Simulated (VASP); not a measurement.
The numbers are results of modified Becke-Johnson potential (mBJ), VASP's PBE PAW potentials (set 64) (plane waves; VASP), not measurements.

The input files of a VASP run:

**KPOINTS**
```
Regular mesh
0
gamma
  6 6 4
```

INCAR:
```
SYSTEM  =  ZrS2
PREC  =  Accurate; ENCUT  =  520; LREAL  =  F
LASPH  =  T
EDIFF  =  1E-6; NELM  =  200; ALGO  =  Normal
LMAXMIX  =  4; LMIXTAU  =  T
ISMEAR  =  0; SIGMA  =  0.05
METAGGA  =  MBJ
ISIF  =  0
LWAVE  =  F; LCHARG  =  F
```

**POSCAR**
```
ZrS2
1
    1.8433809766    -3.1928295317     0.0000000000
    1.8433809766     3.1928295317     0.0000000000
    0.0000000000     0.0000000000     6.4523071337
Zr S
1 2
Direct
  0.0000000000   0.0000000000   0.0000000000
  0.3333330000   0.6666670000   0.2244484353
  0.6666670000   0.3333330000   0.7755515647
```

**KPOINTS_OPT**
```
k-points along high-symmetry lines
7
Line-mode
Reciprocal
  0.000000   0.000000   0.000000 ! GAMMA
  0.500000  -0.000000   0.000000 ! M

  0.500000  -0.000000   0.000000 ! M
  0.333333   0.333333   0.000000 ! K

  0.333333   0.333333   0.000000 ! K
  0.000000   0.000000   0.000000 ! GAMMA

  0.000000   0.000000   0.000000 ! GAMMA
  0.000000   0.000000   0.500000 ! A

  0.000000   0.000000   0.500000 ! A
  0.500000  -0.000000   0.500000 ! L

  0.500000  -0.000000   0.500000 ! L
  0.333333   0.333333   0.500000 ! H

  0.333333   0.333333   0.500000 ! H
  0.000000   0.000000   0.500000 ! A

  0.500000  -0.000000   0.500000 ! L
  0.500000  -0.000000   0.000000 ! M

  0.333333   0.333333   0.500000 ! H
  0.333333   0.333333   0.000000 ! K
```

POTCAR, in this order: Zr_sv S (PBE.64 set). Program: vasp_std. Read from the step before: WAVECAR.

Output of the run:

OUTCAR:
```
 ion  position               nearest neighbor table
   1  0.000  0.000  0.000-   2 2.57   3 2.57   3 2.57   2 2.57   3 2.57   2 2.57
   2  0.333  0.667  0.224-   1 2.57   1 2.57   1 2.57
   3  0.667  0.333  0.776-   1 2.57   1 2.57   1 2.57
  LATTYP: Found a hexagonal cell.
 ALAT       =     3.6867619727
 C/A-ratio  =     1.7501284817
 Subroutine PRICEL returns:
 Original cell was already a primitive cell.
 Subroutine GETGRP returns: Found 12 space group operations
The static configuration has the point symmetry D_3d.
The dynamic configuration has the point symmetry D_3d.
 Subroutine INISYM returns: Found 12 space group operations
 Subroutine IBZKPT returns following result:
 Found     24 irreducible k-points:

 Following reciprocal coordinates:
            Coordinates               Weight
  0.000000  0.000000  0.000000      1.000000
  0.166667  0.000000  0.000000      6.000000
  0.333333  0.000000  0.000000      6.000000
  0.500000  0.000000  0.000000      3.000000
  0.166667  0.166667  0.000000      6.000000
  0.333333  0.166667  0.000000     12.000000
  0.333333  0.333333  0.000000      2.000000
  0.000000  0.000000  0.250000      2.000000
  0.166667  0.000000  0.250000      6.000000
  0.000000  0.166667  0.250000      6.000000
  0.333333  0.000000  0.250000      6.000000
  0.000000  0.333333  0.250000      6.000000
  0.500000  0.000000  0.250000      6.000000
  0.166667  0.166667  0.250000     12.000000
  0.333333  0.166667  0.250000     12.000000
 -0.166667  0.500000  0.250000     12.000000
  0.333333  0.333333  0.250000      4.000000
  0.000000  0.000000  0.500000      1.000000
  0.166667  0.000000  0.500000      6.000000
  0.333333  0.000000  0.500000      6.000000
  0.500000  0.000000  0.500000      3.000000
  0.166667  0.166667  0.500000      6.000000
  0.333333  0.166667  0.500000     12.000000
  0.333333  0.333333  0.500000      2.000000
   k-points           NKPTS =     24   k-points in BZ     NKDIM =     24   number of bands    NBANDS=     16
   number of dos      NEDOS =    301   number of ions     NIONS =      3
   total plane-waves  NPLWV =  37632
   dimension x,y,z NGX =    28 NGY =   28 NGZ =   48
   dimension x,y,z NGXF=    56 NGYF=   56 NGZF=   96
   ions per type =               1   2
   PREC   = accura    normal or accurate (medium, high low for compatibility)
   ISTART =      1    job   : 0-new  1-cont  2-samecut
   ICHARG =      0    charge: 1-file 2-atom 10-const
   ISPIN  =      1    spin polarized calculation?
   LNONCOLLINEAR =      F non collinear calculations
   LSORBIT =      F    spin-orbit coupling
   INIWAV =      1    electr: 0-lowe 1-rand  2-diag
   ENCUT  =  520.0 eV  38.22 Ry    6.18 a.u.   6.85  6.85 12.00*2*pi/ulx,y,z
   NELM   =    200;   NELMIN=  2; NELMDL=  0     # of ELM steps
   EDIFF  = 0.1E-05   stopping-criterion for ELM
   LREAL  =      F    real-space projection
   NLSPLINE    = F    spline interpolate recip. space projectors
   LMAXMIX     =    4 max onsite mixed and CHGCAR
   VOSKOWN=      0    Vosko Wilk Nusair interpolation
   EDIFFG = 0.1E-04   stopping-criterion for IOM
   NSW    =      0    number of steps for IOM
   NBLOCK =      1;   KBLOCK =      1    inner block; outer block
   IBRION =     -1    ionic relax: 0-MD 1-quasi-New 2-CG
   NFREE  =      0    steps in history (QN), initial steepest desc. (CG)
   ISIF   =      0    stress and relaxation
   ISYM   =      2    0-nonsym 1-usesym 2-fastsym
   TEIN   =    0.0    initial temperature
   TEBEG  =    0.0;   TEEND  =   0.0 temperature during run
   SMASS  =  -3.00    Nose mass-parameter (am)
   PSTRESS=    0.0 pullay stress
   NELECT =      24.0000    total number of electrons
   EFERMI =   0.00;   METHOD = LEGACY
...
```

**OSZICAR**
```
       N       E                     dE             d eps       ncg     rms          rms(c)
DAV:   1     0.229754741687E+03    0.22975E+03   -0.15009E+00   776   0.128E+01    0.712E+00
DAV:   2     0.229240240799E+03   -0.51450E+00   -0.45016E+00   864   0.154E+01    0.215E+01
DAV:   3     0.228563881186E+03   -0.67636E+00   -0.65161E-01   976   0.371E+00    0.256E+01
DAV:   4     0.228515531644E+03   -0.48350E-01   -0.96364E-01   896   0.443E+00    0.327E+01
DAV:   5     0.229484428432E+03    0.96890E+00   -0.13831E-01   992   0.205E+00    0.204E+01
DAV:   6     0.230084584872E+03    0.60016E+00   -0.10828E-01   920   0.261E+00    0.133E+01
DAV:   7     0.230204613383E+03    0.12003E+00   -0.16777E-02   896   0.101E+00    0.131E+01
DAV:   8     0.230620417351E+03    0.41580E+00   -0.42758E-02   984   0.165E+00    0.993E+00
DAV:   9     0.230972540456E+03    0.35212E+00   -0.23598E-02   968   0.117E+00    0.461E+00
DAV:  10     0.231522712003E+03    0.55017E+00   -0.87288E-02   920   0.191E+00    0.226E+00
DAV:  11     0.231603824247E+03    0.81112E-01   -0.14364E-02   840   0.110E+00    0.181E+00
DAV:  12     0.231698009063E+03    0.94185E-01   -0.62662E-03  1024   0.579E-01    0.356E+00
DAV:  13     0.231636439420E+03   -0.61570E-01   -0.12309E-03   808   0.333E-01    0.258E+00
DAV:  14     0.231493581828E+03   -0.14286E+00   -0.33830E-03   936   0.468E-01    0.800E-01
DAV:  15     0.231448259454E+03   -0.45322E-01   -0.90049E-04   928   0.280E-01    0.353E-01
DAV:  16     0.231427130708E+03   -0.21129E-01   -0.23929E-04   856   0.139E-01    0.220E-01
DAV:  17     0.231436392719E+03    0.92620E-02   -0.59593E-05  1160   0.662E-02    0.347E-01
DAV:  18     0.231424306286E+03   -0.12086E-01   -0.48432E-05   896   0.532E-02    0.108E-01
DAV:  19     0.231419892537E+03   -0.44137E-02   -0.32800E-05   904   0.417E-02    0.917E-02
DAV:  20     0.231418539344E+03   -0.13532E-02   -0.43631E-06   856   0.195E-02    0.104E-01
DAV:  21     0.231412915482E+03   -0.56239E-02   -0.46232E-06   872   0.159E-02    0.346E-02
DAV:  22     0.231410650336E+03   -0.22651E-02   -0.36505E-06   856   0.142E-02    0.141E-02
DAV:  23     0.231409931993E+03   -0.71834E-03   -0.44397E-07   424   0.626E-03    0.112E-02
DAV:  24     0.231409644364E+03   -0.28763E-03   -0.11592E-07   424   0.355E-03    0.834E-03
DAV:  25     0.231409607671E+03   -0.36693E-04   -0.89895E-08   424   0.241E-03    0.687E-03
DAV:  26     0.231409264066E+03   -0.34361E-03   -0.85775E-08   424   0.282E-03    0.248E-03
DAV:  27     0.231409013167E+03   -0.25090E-03   -0.73665E-08   424   0.242E-03    0.109E-03
DAV:  28     0.231409040659E+03    0.27492E-04   -0.30306E-08   424   0.163E-03    0.100E-03
DAV:  29     0.231409033680E+03   -0.69793E-05   -0.86346E-09   432   0.853E-04    0.125E-03
DAV:  30     0.231409023883E+03   -0.97965E-05   -0.40696E-09   424   0.556E-04    0.133E-03
DAV:  31     0.231409024796E+03    0.91307E-06   -0.21594E-09   432   0.358E-04
   1 F= 0.23140902E+03 E0= 0.23140902E+03  d E =-.682582E-26
       N       E                     dE             ncg
       N       E                     dE             ncg
       N       E                     dE             ncg
```

**OUTCAR**
```
------------------------ aborting loop because EDIFF is reached ----------------------------------------
  volume of cell :       75.95
      direct lattice vectors                 reciprocal lattice vectors
     1.843380977 -3.192829532  0.000000000     0.271240729 -0.156600907  0.000000000
     1.843380977  3.192829532  0.000000000     0.271240729  0.156600907  0.000000000
     0.000000000  0.000000000  6.452307134     0.000000000  0.000000000  0.154983323
 POSITION                                       TOTAL-FORCE (eV/Angst)
 -----------------------------------------------------------------------------------
      0.00000      0.00000      0.00000         0.000000     -0.000000      0.000000
      1.84338      1.06428      1.44821        -0.000000      0.000000     -2.804821
      1.84338     -1.06428      5.00410         0.000000      0.000000      2.804821
 -----------------------------------------------------------------------------------
    total drift:                                0.000000     -0.000000      0.000000
  FREE ENERGIE OF THE ION-ELECTRON SYSTEM (eV)
  ---------------------------------------------------
  free  energy   TOTEN  =       231.4090247964 eV

  energy  without entropy=      231.4090247964  energy(sigma->0) =      231.40902480

     CMBJ =    1.0000

     CMBJA=   -0.0120

     CMBJB=    1.0230

     CMBJE=    0.5000

    CMBJ =    1.2700
```
(Selected blocks of OUTCAR.)

**OUTCAR**
```
 val. band max:        3.2224819853   @ k =   0.1667   0.0000   0.0000

 cond. band min:       5.0018147149   @ k =   0.5000   0.0000   0.5000


 Fermi energy:         3.5882480223

 k-point     1 :       0.0000    0.0000    0.0000
  band No.  band energies     occupation
      1     -45.8628      2.00000
      2     -23.8120      2.00000
      3     -23.6706      2.00000
      4     -23.6705      2.00000
      5      -9.1059      2.00000
      6      -7.9316      2.00000
      7      -0.2371      2.00000
      8       0.6348      2.00000
      9       0.6348      2.00000
     10       3.0955      2.00000
     11       3.2110      2.00000
     12       3.2110      2.00000
     13       5.4712      0.00000
     14       5.4712      0.00000
     15       6.3734      0.00000
     16       8.6147      0.00000

 k-point     2 :       0.1667    0.0000    0.0000
  band No.  band energies     occupation
      1     -45.8586      2.00000
      2     -23.7990      2.00000
      3     -23.7289      2.00000
      4     -23.6830      2.00000
      5      -8.8592      2.00000
      6      -7.9944      2.00000
      7       0.0791      2.00000
      8       0.4397      2.00000
      9       0.7649      2.00000
     10       2.0150      2.00000
     11       2.7400      2.00000
     12       3.2225      2.00000
     13       5.5333      0.00000
     14       6.1155      0.00000
     15       6.6254      0.00000
     16       8.2503      0.00000

 k-point     3 :       0.3333    0.0000    0.0000
  band No.  band energies     occupation
      1     -45.8503      2.00000
      2     -23.8444      2.00000
      3     -23.7715      2.00000
      4     -23.7078      2.00000
      5      -8.3981      2.00000
      6      -8.0371      2.00000
      7       0.0540      2.00000
      8       0.5748      2.00000
      9       0.9057      2.00000
     10       1.0365      2.00000
     11       2.3265      2.00000
     12       2.6278      2.00000
     13       5.2616      0.00000
...
```

mBJ is a potential without an energy functional, so only the levels count. Without a dispersion term in the relaxation, distances and binding between the weakly bound layers, chains or molecules are unreliable, and so is what depends on them.

The compound is ZrS2 in the 1T layered structure. It was relaxed first, which changed the volume by +12 %. The cell's shape comes from a PBE relaxation.
